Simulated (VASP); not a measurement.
# FeF3 (Pm-3m) in VASP: single point with r2SCAN+U

Aim: the single point of FeF3 with r2SCAN+U.

All numbers are computed with VASP 6.6.1; they aren't measurements. Logs are shortened: lines on timing, memory, paths and dates and some standing lists are left out, and cuts for length are marked.

### Step 1. The cell of the first run

The structure is cubic, space group Pm-3m (No. 221). Conventional cell: a = 3.845 Å, b = 3.845 Å, c = 3.845 Å, α = 90.00°, β = 90.00°, γ = 90.00°. Fe (site symmetry m-3m) has 6 F at 1.92 Å within 2.5 Å. F (site symmetry 4/mmm) has 2 Fe at 1.92 Å within 2.5 Å.

### Step 2. Single point, r2SCAN+U, collinear spin, ferromagnetic start

Input file POSCAR:

```
FeF3
1.0
    3.8447346700      0.0000000000      0.0000000000
    0.0000000000      3.8447346700      0.0000000000
    0.0000000000      0.0000000000      3.8447346700
Fe F
1 3
Direct
    0.0000000000      0.0000000000      0.0000000000
    0.5000000000      0.0000000000      0.0000000000
    0.0000000000      0.5000000000      0.0000000000
    0.0000000000      0.0000000000      0.5000000000
```

Input file INCAR.step1:

```
SYSTEM = FeF3
  PREC = Accurate
  ENCUT = 660
  ISMEAR = 0
  SIGMA = 0.0107
  LREAL = .False.
  LASPH = .True.
  NELM = 200
  ISPIN = 2
  MAGMOM = 5 0 0 0
  LMAXMIX = 4
  LDAU = .True.
  LDAUTYPE = 2
  LDAUL = 2 -1
  LDAUU = 5.5 0
  LDAUJ = 0 0
  NBANDS = 26
  GGA = PE
  ALGO = Normal
  EDIFF = 1E-5
  LWAVE = .True.
  LCHARG = .False.
  GGA_COMPAT = .False.
```

Input file INCAR.step2:

```
SYSTEM = FeF3
  PREC = Accurate
  ENCUT = 660
  EDIFF = 1E-6
  ISMEAR = 0
  SIGMA = 0.0107
  LREAL = .False.
  LASPH = .True.
  NELM = 200
  ALGO = Normal
  ISIF = 2
  LWAVE = .False.
  LCHARG = .True.
  ISPIN = 2
  MAGMOM = 5 0 0 0
  LORBIT = 11
  LMAXMIX = 4
  LDAU = .True.
  LDAUTYPE = 2
  LDAUL = 2 -1
  LDAUU = 5.5 0
  LDAUJ = 0 0
  LDAUPRINT = 1
  METAGGA = R2SCAN
  LMIXTAU = .True.
  LELF = .True.
  LVHAR = .True.
  NBANDS = 26
  ISTART = 1
  GGA_COMPAT = .False.
```

Input file KPOINTS:

```
Automatic mesh
0
Gamma
  6 6 6
  0 0 0
```

Potentials or basis: VASP PAW PBE potentials, release 64 (Fe, F).

Started as:

```
cat potpaw_PBE.64/Fe/POTCAR potpaw_PBE.64/F/POTCAR > POTCAR
cp INCAR.step1 INCAR
mpirun -np 1 vasp_std > vasp.out
cp INCAR.step2 INCAR
mpirun -np 1 vasp_std > vasp.out
```

OUTCAR:

```text
SYSTEM = FeF3
   PREC = Accurate
   ENCUT = 660
   EDIFF = 1E-6
   ISMEAR = 0
   LREAL = .False.
   LASPH = .True.
   NELM = 200
   ISIF = 2
   ISPIN = 2
   LORBIT = 11
   METAGGA = R2SCAN
   ISTART = 1

 ion  position               nearest neighbor table
   1  0.000  0.000  0.000-   2 1.92   3 1.92   4 1.92   4 1.92   3 1.92   2 1.92
   2  0.500  0.000  0.000-   1 1.92   1 1.92
   3  0.000  0.500  0.000-   1 1.92   1 1.92
   4  0.000  0.000  0.500-   1 1.92   1 1.92

  LATTYP: Found a simple cubic cell.
 ALAT       =     3.8447346700

  Lattice vectors:

 A1 = (   3.8447346700,   0.0000000000,   0.0000000000)
 A2 = (   0.0000000000,   3.8447346700,   0.0000000000)
 A3 = (   0.0000000000,   0.0000000000,   3.8447346700)

Analysis of symmetry for initial positions (statically):
=====================================================================
 Subroutine PRICEL returns:
 Original cell was already a primitive cell.

 Routine SETGRP: Setting up the symmetry group for a
 simple cubic supercell.

 Subroutine GETGRP returns: Found 48 space group operations
 (whereof 48 operations were pure point group operations)
 out of a pool of 48 trial point group operations.

The static configuration has the point symmetry O_h .

Analysis of symmetry for dynamics (positions and initial velocities):
=====================================================================
 Subroutine PRICEL returns:
 Original cell was already a primitive cell.

 Routine SETGRP: Setting up the symmetry group for a
 simple cubic supercell.

 Subroutine GETGRP returns: Found 48 space group operations
 (whereof 48 operations were pure point group operations)
 out of a pool of 48 trial point group operations.

The dynamic configuration has the point symmetry O_h .

Analysis of structural, dynamic, and magnetic symmetry:
=====================================================================
 Subroutine PRICEL returns:
 Original cell was already a primitive cell.

 Routine SETGRP: Setting up the symmetry group for a
 simple cubic supercell.

 Subroutine GETGRP returns: Found 48 space group operations
 (whereof 48 operations were pure point group operations)
 out of a pool of 48 trial point group operations.

The overall configuration has the point symmetry O_h .

 Subroutine INISYM returns: Found 48 space group operations
 (whereof 48 operations are pure point group operations),
 and found     1 'primitive' translations

----------------------------------------------------------------------------------------

                                     Primitive cell

  volume of cell :      56.8328

  direct lattice vectors                    reciprocal lattice vectors
     3.844734670  0.000000000  0.000000000     0.260095972  0.000000000  0.000000000
     0.000000000  3.844734670  0.000000000     0.000000000  0.260095972  0.000000000
     0.000000000  0.000000000  3.844734670     0.000000000  0.000000000  0.260095972

  length of vectors
     3.844734670  3.844734670  3.844734670     0.260095972  0.260095972  0.260095972

  position of ions in fractional coordinates (direct lattice)
     0.000000000  0.000000000  0.000000000
     0.500000000  0.000000000  0.000000000
     0.000000000  0.500000000  0.000000000
     0.000000000  0.000000000  0.500000000

  ion indices of the primitive-cell ions
   primitive index   ion index
                 1           1
                 2           2
                 3           3
                 4           4

----------------------------------------------------------------------------------------

 KPOINTS: Automatic mesh

Automatic generation of k-mesh.
 Grid dimensions read from file:
 generate k-points for:    6    6    6

 Generating k-lattice:

[... 75 lines left out ...]
     AMIX     =   0.40;   BMIX     =  1.00
     AMIX_MAG =   1.60;   BMIX_MAG =  1.00
  volume/ion in A,a.u.               =      14.21        95.88
  Fermi-wavevector in a.u.,A,eV,Ry     =   1.308201  2.472141 23.284870  1.711390
  Thomas-Fermi vector in A             =   2.438884
   LORBIT       =     11    0 simple, 1 ext, 2 COOP (PROOUT), +10 PAW based schemes
 LDA+U is selected, type is set to LDAUTYPE =  2
   angular momentum for each species LDAUL =     2   -1
   U (eV)           for each species LDAUU =   5.5  0.0
   J (eV)           for each species LDAUJ =   0.0  0.0
   METAGGA = R2SCAN    functional components
   LHFCALC =     F    Hartree Fock is set to
   AEXX    =    0.0000 exact exchange contribution
   IVDW    =     0    specifies the selected vdW correction
   LEPSILON=     F    determine dielectric tensor
   LRPA    =     F    only Hartree local field effects (RPA)
 spin polarized calculation
 Gauss-broadening in eV      SIGMA  =   0.01
  energy-cutoff  :      660.00
  volume of cell :       56.83
 maximum number of plane-waves:      2272
   NGX = 17   NGY = 17   NGZ = 17

atom =   1  type =  1  l = 2

 onsite density matrix

spin component  1

  0.9928 -0.0000  0.0000  0.0000  0.0000
 -0.0000  0.9928 -0.0000  0.0000  0.0000
  0.0000 -0.0000  1.0939 -0.0000  0.0000
  0.0000  0.0000 -0.0000  0.9928 -0.0000
  0.0000  0.0000  0.0000 -0.0000  1.0939

spin component  2

  0.0552  0.0000 -0.0000  0.0000 -0.0000
  0.0000  0.0552  0.0000 -0.0000  0.0000
 -0.0000  0.0000  0.1781  0.0000 -0.0000
  0.0000 -0.0000  0.0000  0.0552  0.0000
 -0.0000  0.0000 -0.0000  0.0000  0.1781

 occupancies and eigenvectors

  o =  0.0552  v =  0.0000  0.0000  0.0000  0.0000  0.0000  1.0000  0.0000  0.0000  0.0000  0.0000      0.0000  0.0000  0.0000  0.0000  0.0000  0.0000  0.0000  0.0000  0.0000  0.0000
  o =  0.0552  v =  0.0000  0.0000  0.0000  0.0000  0.0000  0.0000 -0.0049 -0.0000  1.0000 -0.0000      0.0000  0.0000  0.0000  0.0000  0.0000  0.0000  0.0000  0.0000  0.0000  0.0000
  o =  0.0552  v =  0.0000  0.0000  0.0000  0.0000  0.0000  0.0000 -1.0000 -0.0000 -0.0049  0.0000      0.0000  0.0000  0.0000  0.0000  0.0000  0.0000  0.0000  0.0000  0.0000  0.0000
  o =  0.1781  v =  0.0000  0.0000  0.0000  0.0000  0.0000  0.0000 -0.0000 -1.0000 -0.0000 -0.0097      0.0000  0.0000  0.0000  0.0000  0.0000  0.0000  0.0000  0.0000  0.0000  0.0000
  o =  0.1781  v =  0.0000  0.0000  0.0000  0.0000  0.0000  0.0000 -0.0000 -0.0097  0.0000  1.0000      0.0000  0.0000  0.0000  0.0000  0.0000  0.0000  0.0000  0.0000  0.0000  0.0000
  o =  0.9928  v =  0.0000  0.9997 -0.0000  0.0227  0.0000  0.0000  0.0000  0.0000  0.0000  0.0000      0.0000  0.0000  0.0000  0.0000  0.0000  0.0000  0.0000  0.0000  0.0000  0.0000
  o =  0.9928  v =  0.0000  0.0227  0.0000 -0.9997 -0.0000  0.0000  0.0000  0.0000  0.0000  0.0000      0.0000  0.0000  0.0000  0.0000  0.0000  0.0000  0.0000  0.0000  0.0000  0.0000
  o =  0.9928  v =  1.0000  0.0000  0.0000  0.0000  0.0000  0.0000  0.0000  0.0000  0.0000  0.0000      0.0000  0.0000  0.0000  0.0000  0.0000  0.0000  0.0000  0.0000  0.0000  0.0000
  o =  1.0939  v =  0.0000 -0.0000 -0.9998 -0.0000  0.0201  0.0000  0.0000  0.0000  0.0000  0.0000      0.0000  0.0000  0.0000  0.0000  0.0000  0.0000  0.0000  0.0000  0.0000  0.0000
  o =  1.0939  v =  0.0000 -0.0000  0.0201 -0.0000  0.9998  0.0000  0.0000  0.0000  0.0000  0.0000      0.0000  0.0000  0.0000  0.0000  0.0000  0.0000  0.0000  0.0000  0.0000  0.0000

 number of electron      28.9999958 magnetization       4.9999992

 Free energy of the ion-electron system (eV)
  ---------------------------------------------------
  ext. energy  EPLUGINS =         0.00000000
  ---------------------------------------------------
  free energy    TOTEN  =       -32.56076065 eV

  energy without entropy =      -32.56076065  energy(sigma->0) =      -32.56076065

 E-fermi :  -3.3142     XC(G=0):  -9.1007

 val. band max:       -3.4435339403   @ k =   0.5000   0.5000   0.5000
 cond. band min:       0.9366759724   @ k =   0.0000   0.0000   0.0000
 fundamental gap:      4.3802099127
 Fermi energy:        -3.3142243060

 spin component 1

 k-point     1 :       0.0000    0.0000    0.0000
  band No.  band energies     occupation
      1     -25.8150      1.00000
      2     -25.2706      1.00000
      3     -25.2706      1.00000
      4     -10.4117      1.00000
      5     -10.4117      1.00000
      6     -10.4117      1.00000
[... 569 lines left out ...]
     25      13.0070      0.00000
     26      23.5975      0.00000
 Fermi energy:        -3.3142243060

 spin component 2

 k-point     1 :       0.0000    0.0000    0.0000
  band No.  band energies     occupation
      1     -25.5223      1.00000
      2     -24.6934      1.00000
      3     -24.6934      1.00000
      4      -6.8056      1.00000
      5      -6.8056      1.00000
      6      -6.8056      1.00000
[... 569 lines left out ...]
     25      14.2923      0.00000
     26      23.8282      0.00000

------------------------ aborting loop because EDIFF is reached ----------------------------------------

  FORCE on cell =-STRESS in cart. coord.  units (eV):
  Direction    XX          YY          ZZ          XY          YZ          ZX
  --------------------------------------------------------------------------------------
  -------------------------------------------------------------------------------------
  Total       -0.6763592     -0.6763592     -0.6763592      0.0000000      0.0000000     -0.0000000
  in kB      -19.0672842    -19.0672842    -19.0672842      0.0000000      0.0000000     -0.0000000
  external PRESSURE =     -19.0672842 kB  Pullay stress =       0.0000000 kB

 VOLUME and BASIS-vectors are now :
 -----------------------------------------------------------------------------
  energy-cutoff  :      660.00
  volume of cell :       56.83
      direct lattice vectors                 reciprocal lattice vectors
     3.844734670  0.000000000  0.000000000     0.260095972  0.000000000  0.000000000
     0.000000000  3.844734670  0.000000000     0.000000000  0.260095972  0.000000000
     0.000000000  0.000000000  3.844734670     0.000000000  0.000000000  0.260095972

 POSITION                                       TOTAL-FORCE (eV/Angst)
 -----------------------------------------------------------------------------------
      0.00000      0.00000      0.00000         0.000000      0.000000      0.000000
      1.92237      0.00000      0.00000         0.000000      0.000000      0.000000
      0.00000      1.92237      0.00000         0.000000      0.000000      0.000000
      0.00000      0.00000      1.92237         0.000000      0.000000      0.000000
 -----------------------------------------------------------------------------------
    total drift:                                0.000000      0.000000     -0.000000

  FREE ENERGIE OF THE ION-ELECTRON SYSTEM (eV)
  ---------------------------------------------------
  free  energy   TOTEN  =       -32.5607606476 eV

  energy  without entropy=      -32.5607606476  energy(sigma->0) =      -32.56076065

 total charge

# of ion       s       p       d       tot
------------------------------------------
    1        0.341   0.550   5.658   6.549
    2        1.732   4.426   0.000   6.158
    3        1.732   4.426   0.000   6.158
    4        1.732   4.426   0.000   6.158
--------------------------------------------------
tot          5.538  13.827   5.658  25.023

 magnetization (x)

# of ion       s       p       d       tot
------------------------------------------
    1        0.026   0.032   4.634   4.692
    2        0.005   0.107   0.000   0.113
    3        0.005   0.107   0.000   0.113
    4        0.005   0.107   0.000   0.113
--------------------------------------------------
tot          0.042   0.354   4.634   5.030
```

It took 4.4 min on 1 thread of Intel Xeon 8481C, shared host; peak memory 0.25 GiB.

What came out:

| Property | Result |
| --- | --- |
| Free energy | -32.5608 eV |
| Pressure | -1.9 GPa |
| Band gap on the k mesh | 4.38 eV (least direct gap 4.96 eV) |
| Net moment | 5.00 μB per cell |
| Site moments | Fe +4.69; F +0.11 μB |
| Valence electrons inside the program's atomic spheres | Fe 6.55; F 6.16 |

Levels at points of the mesh, in eV from the valence-band top:
Spin up:
```
           k point  band 15  band 16  band 17  band 18  band 19  band 20
(0.00, 0.00, 0.00)    -1.08    -1.08    -1.08     7.68    13.03    17.55
(0.50, 0.00, 0.00)    -1.07    -1.06    -1.06    10.83    11.20    16.31
(0.50, 0.50, 0.00)    -1.04    -0.40     0.00    12.74    13.56    13.56
(0.50, 0.50, 0.50)    -0.40     0.00     0.00    12.56    14.41    14.41
```
Spin down:
| k point | band 8 | band 9 | band 10 | band 11 | band 12 | band 13 | band 14 | band 15 | band 16 | band 17 |
| --- | --- | --- | --- | --- | --- | --- | --- | --- | --- | --- |
| (0.00, 0.00, 0.00) | -0.83 | -0.83 | -0.80 | -0.80 | -0.80 | 4.38 | 4.38 | 4.38 | 4.44 | 4.44 |
| (0.50, 0.00, 0.00) | -1.46 | -1.46 | -0.98 | -0.80 | -0.80 | 4.40 | 4.44 | 5.05 | 5.05 | 5.67 |
| (0.50, 0.50, 0.00) | -1.43 | -1.43 | -1.34 | -1.34 | -0.14 | 4.96 | 5.06 | 5.06 | 5.46 | 6.99 |
| (0.50, 0.50, 0.50) | -2.72 | -2.72 | -0.14 | -0.14 | -0.14 | 5.47 | 5.47 | 5.47 | 6.99 | 6.99 |

Eigenvalues of the final occupation matrices:
```tsv
site	spin	trace	eigenvalues
site 1 d	1	5.17	0.99 0.99 0.99 1.09 1.09
site 1 d	2	0.52	0.06 0.06 0.06 0.18 0.18
```

Caveat: the PAW data sets were made with another functional, which shifts forces and pressure a little; a cell with one magnetic atom can't hold antiferromagnetic order, which such compounds often take. The state reached can hang on the start; a lower one may exist.
